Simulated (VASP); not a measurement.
An input for Quantum ESPRESSO's pw.x (written as the equivalent of a VASP run, and not itself run):

```
&CONTROL
  calculation = 'scf'
  pseudo_dir = './pseudo'
  outdir = './out'
  tprnfor = .true.
  tstress = .true.
/
&SYSTEM
  ibrav = 0
  nat = 2
  ntyp = 2
  ecutwfc = 86
  occupations = 'smearing'
  smearing = 'gaussian'
  degauss = 0.003675
  input_dft = 'pbe'
/
&ELECTRONS
  conv_thr = 7.3e-08
  electron_maxstep = 100
/
ATOMIC_SPECIES
  Ba 137.327 Ba.upf
  Se 78.971 Se.upf
CELL_PARAMETERS angstrom
     0.0000000    3.3000000    3.3000000
     3.3000000    0.0000000    3.3000000
     3.3000000    3.3000000    0.0000000
ATOMIC_POSITIONS crystal
  Ba   0.0000000  0.0000000  0.0000000
  Se   0.5000000  0.5000000  0.5000000
K_POINTS automatic
  6 6 6 0 0 0
```

**Question.** Write the VASP files for the same calculation (PBE).

**Answer.** This is not unique; one that fits is 
### INCAR
```
# general
SYSTEM =BaSe
PREC   =Accurate
ENCUT  =400
LREAL  =F
LASPH  =T
ADDGRID=T

# electronic loop
EDIFF  =1E-6
NELM   =100
ALGO   =Normal
LMAXMIX=4

# smearing
ISMEAR =0
SIGMA  =0.05

# functional
GGA    =PE

# ions
ISIF   =2

# output
LWAVE  =F
LCHARG =F
```

### POSCAR
```
BaSe
4.6669050
  0.0000000000   0.7071067442   0.7071067442
  0.7071067442   0.0000000000   0.7071067442
  0.7071067442   0.7071067442   0.0000000000
Ba Se
1 1
Cartesian
  0.0000000000   0.0000000000   0.0000000000
  0.7071067442   0.7071067442   0.7071067442
```

KPOINTS:
```
Automatic
0
G
6 6 6
```

POTCAR, in this order: Ba_sv Se (PBE.64 set). Program: vasp_std.

The two are equivalent in intent, not identical: the potentials are each code's own (VASP's PAW set, PseudoDojo norm-conserving files in pw.x), so ENCUT and ecutwfc are chosen apart and not converted; conv_thr bounds pw.x's estimated SCF error, while EDIFF bounds the energy change between steps.

The compound is BaSe in the rock salt structure. The cell was not relaxed at this level. The run is one of a series of settings (ADDGRID = .TRUE. against the base run), some of them coarse on purpose.
